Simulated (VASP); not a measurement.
A cell of Tl (hcp) near equilibrium:

```
Tl
1.0
    1.79167    -3.10326     0.00000
    1.79167     3.10326     0.00000
    0.00000     0.00000     5.63897
Tl
2
Direct
  0.33333   0.66667   0.25000
  0.66667   0.33333   0.75000
```

Level of theory: PBE GGA, VASP's PBE PAW potentials (set 64) (plane waves; VASP 6.6.1).

| run | ΔE (meV/atom) | σxx | σyy | σzz | largest shear component, with its sign (GPa) | largest force (eV/Å) |
|---|---|---|---|---|---|---|
| as it is | 0.0 | 0.16 | 0.16 | -0.07 | 0.00 | 0.000 |
| after one change | 3.8 | 0.08 | 0.21 | 0.06 | 0.31 | 0.078 |
Stress is in GPa, positive when the cell is compressed.

Q: What was changed between the two runs?
A) biaxial strain of +3.0 % in the xy plane
B) atom 2 (Tl) moved by -0.200 Å along x
C) isotropic strain of +0.5 %
D) biaxial strain of +1.5 % in the yz plane

A: B, atom 2 (Tl) moved by -0.200 Å along x

The compound is Tl in the hcp structure.
